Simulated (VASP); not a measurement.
A convergence study with VASP on NbN (rock salt): one setting is varied, all else stays as given below, so the limit is that of these other settings. The cell's lengths are 1 % over those of the tabulated start and one atom is moved, so it is off equilibrium.

```yaml
crystal:
  lattice:
    - [0.00000, 2.21695, 2.21695]
    - [2.21695, 0.00000, 2.21695]
    - [2.21695, 2.21695, 0.00000]
  atoms:
    - { symbol: Nb, position: [0.00000, 0.00000, 0.00000] }
    - { symbol: N, position: [0.48633, 0.51367, 0.51367] }
```

The numbers are results of PBE GGA, VASP's PBE PAW potentials (set 64) (plane waves; VASP), not measurements. The tightest run used: 1000 eV cut-off, 16×16×16 Γ-centred mesh, first-order Methfessel-Paxton smearing of 0.10 eV, potentials Nb_sv N.

**Question.** The settings run are ENCUT = 250; ENCUT = 350; ENCUT = 450; ENCUT = 550; ENCUT = 650; ENCUT = 700; ENCUT = 750; ENCUT = 800; ENCUT = 850; ENCUT = 1000. From which on does the stress (every component) stay within 0.5 GPa of the tightest run?

**Answer.** From ENCUT = 550 on: it is off by 0.13 there and by no more than 0.5 in any finer run, while ENCUT = 450 is off by 0.92.
```tsv
setting	E (eV/atom)	pressure (GPa)	plane waves	difference judged (GPa)
ENCUT = 250	-10.2423	-53.12	206	50.76
ENCUT = 350	-10.2503	-11.54	332	9.14
ENCUT = 450	-10.2618	-3.35	495	0.92
ENCUT = 550	-10.2598	-2.58	652	0.13
ENCUT = 650	-10.2618	-2.73	869	0.28
ENCUT = 700	-10.2625	-2.70	941	0.25
ENCUT = 750	-10.2628	-2.64	1036	0.18
ENCUT = 800	-10.2630	-2.56	1139	0.10
ENCUT = 850	-10.2632	-2.50	1243	0.05
ENCUT = 1000	-10.2631	-2.45	1588	0.00
```

VASP warned of too few bands at ENCUT = 250; ENCUT = 350; ENCUT = 450; ENCUT = 550; ENCUT = 650; ENCUT = 700; ENCUT = 750; ENCUT = 800; ENCUT = 850; ENCUT = 1000.

Left out are rungs that failed or repeat a setting and relaxations that didn't move; long series are thinned to 24 rows.

The compound is NbN in the rock salt structure, the cubic δ form, which competes with hexagonal ones. The cell was not relaxed at this level, it is distorted from the ideal structure. VASP warned that the highest band is occupied, so more bands are needed.
